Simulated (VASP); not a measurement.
A convergence study with VASP on Sb (space group R-3m): a few settings are varied, all else stays as given below, so the limit is that of these other settings.

```yaml
crystal:
  lattice:
    - [3.97713, -2.16578, 0.00000]
    - [3.97713, 2.16578, 0.00000]
    - [2.79774, 0.00000, 3.56101]
  atoms:
    - { symbol: Sb, position: [0.23791, 0.23791, 0.23791] }
    - { symbol: Sb, position: [0.76650, 0.76650, 0.76650] }
```

Method: PBEsol GGA, VASP's PBE PAW potentials (set 64) (plane waves; VASP). The last row used: 300 eV cut-off, 15×15×15 Γ-centred mesh, Fermi-Dirac smearing of 0.010 eV, potentials Sb.

```
setting       E (eV/atom)  pressure (GPa)  largest force (eV/Å)  irreducible k-points
------------  -----------  --------------  --------------------  --------------------
SIGMA = 1.0       -4.4559            3.12                 0.682                   344
SIGMA = 0.5       -4.5177           -0.46                 0.297                   344
SIGMA = 0.3       -4.5402           -1.15                 0.084                   344
SIGMA = 0.2       -4.5479           -1.29                 0.012                   344
SIGMA = 0.01      -4.5534           -1.29                 0.109                   344
```

VASP warned of too few bands at SIGMA = 1.0. E is the energy extrapolated to zero smearing, not the free energy, which falls as SIGMA grows. The forces change sign between SIGMA = 0.3 and 0.2, so the small force at 0.2 is a crossing and not convergence.

Left out are rungs that failed or repeat a setting and relaxations that didn't move; long series are thinned to 24 rows.

The structure is a typed Sb crystal (space group no. 166). The cell was not relaxed at this level, forces remain on its atoms.
